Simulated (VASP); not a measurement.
Calculation: PBE GGA, VASP's PBE PAW potentials (set 64) (plane waves; VASP).

The input files of a VASP run:

**INCAR**
```
# general
SYSTEM =Cr
PREC   =Accurate
ENCUT  =400
LREAL  =.FALSE.
LASPH  =.TRUE.

# electronic loop
EDIFF  =1E-6
NELM   =100
ALGO   =Normal
LMAXMIX=4

# smearing
ISMEAR =1
SIGMA  =0.1

# functional
GGA    =PE

# spin
ISPIN  =2
MAGMOM =0 0

# ions
ISIF   =2

# output
LWAVE  =.FALSE.
LCHARG =.FALSE.
LORBIT =10
```

**POSCAR**
```
Cr
1
    2.8154870000     0.0000000000     0.0000000000
    0.0000000000     2.9264720000     0.0000000000
    0.0000000000     0.0000000000     2.8307900000
Cr
2
Direct
  0.0000000000   0.0000000000   0.0000000000
  0.5095430000   0.5000000000   0.5000000000
```

File KPOINTS:
```
Automatic mesh
0
Gamma
12 11 12
0 0 0
```

POTCAR, in this order: Cr_pv (PBE.64 set). Program: vasp_std.

Output of the run:

OSZICAR:
```
       N       E                     dE             d eps       ncg     rms          rms(c)
DAV:   1     0.197977952501E+03    0.19798E+03   -0.12585E+04 19080   0.154E+03
DAV:   2    -0.152918388351E+02   -0.21327E+03   -0.21172E+03 19672   0.454E+02
DAV:   3    -0.222789747124E+02   -0.69871E+01   -0.69375E+01 25048   0.929E+01
DAV:   4    -0.223693606259E+02   -0.90386E-01   -0.90292E-01 22192   0.109E+01
DAV:   5    -0.223715173984E+02   -0.21568E-02   -0.21563E-02 26112   0.129E+00    0.181E+01
DAV:   6    -0.190470088043E+02    0.33245E+01   -0.19826E+01 20112   0.529E+01    0.272E+00
DAV:   7    -0.190202875208E+02    0.26721E-01   -0.17175E-01 20848   0.486E+00    0.157E+00
DAV:   8    -0.190049403419E+02    0.15347E-01   -0.20853E-02 26616   0.190E+00    0.188E-01
DAV:   9    -0.190048585523E+02    0.81790E-04   -0.33816E-03 21608   0.687E-01    0.118E-01
DAV:  10    -0.190047611206E+02    0.97432E-04   -0.10043E-03 20608   0.342E-01    0.376E-02
DAV:  11    -0.190047564125E+02    0.47081E-05   -0.53641E-05 25192   0.695E-02    0.457E-03
DAV:  12    -0.190047578218E+02   -0.14093E-05   -0.17909E-06 16584   0.113E-02    0.368E-03
DAV:  13    -0.190047583375E+02   -0.51575E-06   -0.12721E-07  9792   0.314E-03
   1 F= -.19004758E+02 E0= -.19004835E+02  d E =0.231480E-03  mag=    -0.0000
```

File OUTCAR:
```
------------------------ aborting loop because EDIFF is reached ----------------------------------------
  FORCE on cell =-STRESS in cart. coord.  units (eV):
  Direction    XX          YY          ZZ          XY          YZ          ZX
  --------------------------------------------------------------------------------------
  Total        0.0942296     -1.7585385     -0.1744676      0.0000000      0.0000000      0.0000000
  in kB        6.4728039   -120.7972148    -11.9844947      0.0000000      0.0000000      0.0000000
  external PRESSURE =     -42.1029685 kB  Pullay stress =       0.0000000 kB
  volume of cell :       23.32
      direct lattice vectors                 reciprocal lattice vectors
     2.815487000  0.000000000  0.000000000     0.355178340  0.000000000  0.000000000
     0.000000000  2.926472000  0.000000000     0.000000000  0.341708378  0.000000000
     0.000000000  0.000000000  2.830790000     0.000000000  0.000000000  0.353258278
 POSITION                                       TOTAL-FORCE (eV/Angst)
 -----------------------------------------------------------------------------------
      0.00000      0.00000      0.00000         0.121088      0.000000      0.000000
      1.43461      1.46324      1.41539        -0.121088      0.000000      0.000000
 -----------------------------------------------------------------------------------
    total drift:                                0.000005     -0.000000      0.000012
  FREE ENERGIE OF THE ION-ELECTRON SYSTEM (eV)
  ---------------------------------------------------
  free  energy   TOTEN  =       -19.0047583375 eV

  energy  without entropy=      -19.0049898174  energy(sigma->0) =      -19.00483550

 total charge

# of ion       s       p       d       tot
------------------------------------------
    1        0.437   6.400   4.201  11.038
    2        0.437   6.400   4.201  11.038
--------------------------------------------------
tot          0.874  12.800   8.403  22.076

 magnetization (x)

# of ion       s       p       d       tot
------------------------------------------
    1       -0.000  -0.000   0.000  -0.000
    2       -0.000  -0.000   0.000  -0.000
--------------------------------------------------
tot         -0.000  -0.000   0.000  -0.000
```
(Selected blocks of OUTCAR.)

The crystal is bcc Cr in a two-atom cell, strained to orthorhombic and with the second atom displaced along x. Both moments start at zero and stay there, so this is the non-magnetic state, not the antiferromagnetic one of the base run. The cell was not relaxed at this level. The run is one of a series of settings (MAGMOM = 0 0 against the base run), some of them coarse on purpose.
